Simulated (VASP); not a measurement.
Computed with PBE0 hybrid, VASP's PBE PAW potentials (set 64) (plane waves; VASP).

VASP input:

**KPOINTS**
```
Automatic mesh
0
Gamma
5 5 5
0 0 0
```

POSCAR:
```
TePb
1
    0.0000000000     3.2277190000     3.2277190000
    3.2277190000     0.0000000000     3.2277190000
    3.2277190000     3.2277190000     0.0000000000
Te Pb
1 1
Direct
  0.0000000000   0.0000000000   0.0000000000
  0.5000000000   0.5000000000   0.5000000000
```

### INCAR
```
SYSTEM = TePb
PREC = Accurate
ENCUT = 300
EDIFF = 1E-6
NELM = 100
ALGO = Normal
LREAL = .FALSE.
LASPH = .TRUE.
ISMEAR = 0
SIGMA = 0.02
GGA = PE
AEXX = 0.25
HFRCUT = -1
LHFCALC = .TRUE.
PRECFOCK = Fast
ISYM = 3
LMAXMIX = 4
LWAVE = .FALSE.
LCHARG = .FALSE.
ISIF = 2
```

POTCAR, in this order: Te Pb_d (PBE.64 set). Program: vasp_std.

Output

### OSZICAR
```
       N       E                     dE             d eps       ncg     rms          rms(c)
DAV:   1    -0.361690726465E+04   -0.36169E+04   -0.72155E+03   280   0.929E+02
DAV:   2    -0.373752003007E+04   -0.12061E+03   -0.11948E+03   310   0.286E+02
DAV:   3    -0.374511915294E+04   -0.75991E+01   -0.75907E+01   358   0.811E+01
DAV:   4    -0.374526918153E+04   -0.15003E+00   -0.15001E+00   364   0.143E+01
DAV:   5    -0.997013847562E+01    0.37353E+04   -0.13222E+01   340   0.571E+01    0.165E+01
DAV:   6    -0.992601568071E+01    0.44123E-01   -0.89840E-01   344   0.891E+00    0.688E+00
DAV:   7    -0.993955546562E+01   -0.13540E-01   -0.25501E-01   372   0.246E+00    0.520E+00
DAV:   8    -0.994666827416E+01   -0.71128E-02   -0.25141E-02   370   0.800E-01    0.340E+00
DAV:   9    -0.994526779267E+01    0.14005E-02   -0.12568E-03   346   0.283E-01    0.202E+00
DAV:  10    -0.994459928909E+01    0.66850E-03   -0.98448E-04   304   0.177E-01    0.113E+00
DAV:  11    -0.994451971563E+01    0.79573E-04   -0.42382E-04   402   0.934E-02    0.599E-01
DAV:  12    -0.994450859311E+01    0.11123E-04   -0.57506E-05   410   0.444E-02    0.336E-01
DAV:  13    -0.994450386913E+01    0.47240E-05   -0.13193E-05   398   0.281E-02    0.198E-01
DAV:  14    -0.994450457007E+01   -0.70094E-06   -0.63684E-06   354   0.185E-02
   1 F= -.99445046E+01 E0= -.99445046E+01  d E =-.991133E-31
```

File OUTCAR:
```
------------------------ aborting loop because EDIFF is reached ----------------------------------------
  FORCE on cell =-STRESS in cart. coord.  units (eV):
  Direction    XX          YY          ZZ          XY          YZ          ZX
  --------------------------------------------------------------------------------------
  Total        0.3824386      0.3824386      0.3824386      0.0000000     -0.0000000      0.0000000
  in kB        9.1107725      9.1107725      9.1107725      0.0000000     -0.0000000      0.0000000
  external PRESSURE =       9.1107725 kB  Pullay stress =       0.0000000 kB
  volume of cell :       67.25
      direct lattice vectors                 reciprocal lattice vectors
     0.000000000  3.227719000  3.227719000    -0.154908157  0.154908157  0.154908157
     3.227719000  0.000000000  3.227719000     0.154908157 -0.154908157  0.154908157
     3.227719000  3.227719000  0.000000000     0.154908157  0.154908157 -0.154908157
  FREE ENERGIE OF THE ION-ELECTRON SYSTEM (eV)
  ---------------------------------------------------
  free  energy   TOTEN  =        -9.9445045701 eV

  energy  without entropy=       -9.9445045701  energy(sigma->0) =       -9.94450457

  exchange ACFDT corr.  =         0.00000000  see jH, gK, PRB 81, 115126
```
(Selected blocks of OUTCAR.)

At this cut-off the stress carries a Pulay error, which pulls relaxed volumes low.

The structure is the rock-salt TePb entry of a computed database with its cell rescaled, so the pressure belongs to this chosen volume; how it stands against other phases isn't given here. The cell was not relaxed at this level. The run is one of a series of settings (HFRCUT = -1, HFSCREEN removed against the base run), some of them coarse on purpose.
